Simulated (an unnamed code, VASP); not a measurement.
# SiSO in VASP and in the unnamed code

Contents of INCAR:

```
PREC = Accurate
ENCUT = 520
EDIFF = 1E-7
ISMEAR = 0
SIGMA = 0.02
LREAL = False
LASPH = True
NELM = 100
ALGO = Fast
ISIF = 2
LWAVE = False
LCHARG = False
LDIPOL = True
IDIPOL = 3
DIPOL = 0.5 0.5 0.500
GGA = PE
IVDW = 12
IBRION = 2
NSW = 60
EDIFFG = -0.01
```

File KPOINTS:

```
regular mesh
0
Gamma
  12 12 1
```

The input POSCAR:

```
SiSO
1.0
    3.1418110309      0.0000000000      0.0000000000
   -1.5709055155      2.5913220635      0.0000000000
    0.0000000000      0.0000000000     32.0000000000
Si O S
1 1 1
Direct
    0.0000000000      0.0000000000      0.5052057216
    0.3333333333      0.6666666667      0.5325462081
    0.6666666667      0.3333333333      0.4622480703
```

Input for the unnamed code:

```yaml
crystal:
  lattice:
    - [3.1418110309, 0.0, 0.0]
    - [-1.5709055155, 2.5913220635, 0.0]
    - [0.0, 0.0, 32.0]
  atoms:
    - { symbol: Si, position: [0.0, 0.0, 0.5052057216] }
    - { symbol: O, position: [0.3333333333, 0.6666666667, 0.5325462081] }
    - { symbol: S, position: [0.6666666667, 0.3333333333, 0.4622480703] }
  periodic: [true, true, false]
basis:
  ecutwfc: 420
kpoints:
  mp_grid: { grid: [12, 12, 1] }
  band_path:
    path:
      - [0, 0, 0]
      - [0.5, 0, 0]
      - [0.3333333333333, 0.3333333333333, 0]
      - [0, 0, 0]
    npoints: 8
hamiltonian:
  xc: pbe
  dispersion: d3bj
scf:
  occupations: { method: gaussian, width: 0.02 }
output:
  forces: true
  stress: true
  eigenvalues: true
  write_density: true
  write_potential: true
  elf: true
  volumetric_format: npy
relax:
  adjacent_minimum: "off"
  f_tol: 0.01
  max_steps: 40
```

Change from the starting cell: strain along x +0.050, atoms relaxed.

Alike in both runs: task relaxation of the atoms; functional PBE; dispersion D3(BJ); k mesh 12 × 12 × 1; occupations gaussian, width 0.02 eV; no spin polarisation.

|  | VASP | unnamed code |
| --- | --- | --- |
| version | VASP 6.6.1 | unnamed code |
| potentials or method | VASP PAW PBE potentials, release 64 (Si, O, S) | scalar-relativistic, plane waves, PAW |
| plane-wave cutoff (eV) | 520 | 420 |
| valence electrons in the cell | 16 | 16 |

The unnamed code gave:

```
gap on the k mesh at the Fermi level, each at its own relaxed structure (eV) : 1.26
energy change over the relaxation (meV/atom)                                 : -9
```

Task: Estimate VASP's values.

Result: gap on the k mesh at the Fermi level, each at its own relaxed structure (eV): 1.27; energy change over the relaxation (meV/atom): -9.

The unnamed code warned: «stress_scf_threshold_loose».

Time and hardware:

- unnamed code: 135 s of wall time on 1 thread (processor not recorded), started by `dft run input.yaml --threads 1 --pin off --max-ram 3072MiB --backend cpu --events-out ev --progress --plain --runs-dir out`.

Each run was timed once on a shared host, so it is rough. The unnamed code's time covers its whole relaxation, of 6 steps. The unnamed code was a development build. These times show the scale of the cost.
